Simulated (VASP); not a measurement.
VASP runs on CuAu (space group P4/mmm) share one base input (PBE GGA, plane waves, VASP's PBE PAW potentials (set 64)) and change the settings named in each case.

KPOINTS:
```
Automatic mesh
0
Gamma
9 9 8
0 0 0
```

POSCAR:
```
CuAu
1
    2.8507000000     0.0000000000     0.0000000000
    0.0000000000     2.8507000000     0.0000000000
    0.0000000000     0.0000000000     3.5816100000
Cu Au
1 1
Direct
  0.5000000000   0.5000000000   0.5000000000
  0.0000000000   0.0000000000   0.0000000000
```

### INCAR
```
PREC = Accurate
EDIFF = 1E-6
LCHARG = .FALSE.
LWAVE = .FALSE.
SYSTEM = CuAu
ALGO = Normal
ISMEAR = 0
ENCUT = 300
LMAXMIX = 6   ! l cut-off of mixed one-centre charges
NELM = 100   ! most electronic steps
GGA = PE   ! PBE
LREAL = .FALSE.   ! projection in real space or not
LASPH = .TRUE.
ISIF = 2
SIGMA = 0.1   ! width (eV)
```

POTCAR, in this order: Cu Au (PBE.64 set). Program: vasp_std.

### Question
The input is changed, and against the base run the energy per atom (σ→0) rises by 0.003 eV/atom; the pressure increases by 1.51 GPa. Name the change that produced these shifts.
A) NBANDS = 13
B) IVDW = 10
C) ISPIN = 2, another spin-polarised start
D) ENCUT = 600

### Answer
D, ENCUT = 600

At the base cut-off of 300 eV the stress carries a Pulay error, which pulls relaxed volumes low.

The structure comes from a computed database's CuAu entry; how it stands against other phases isn't given here. The cell was not relaxed at this level.
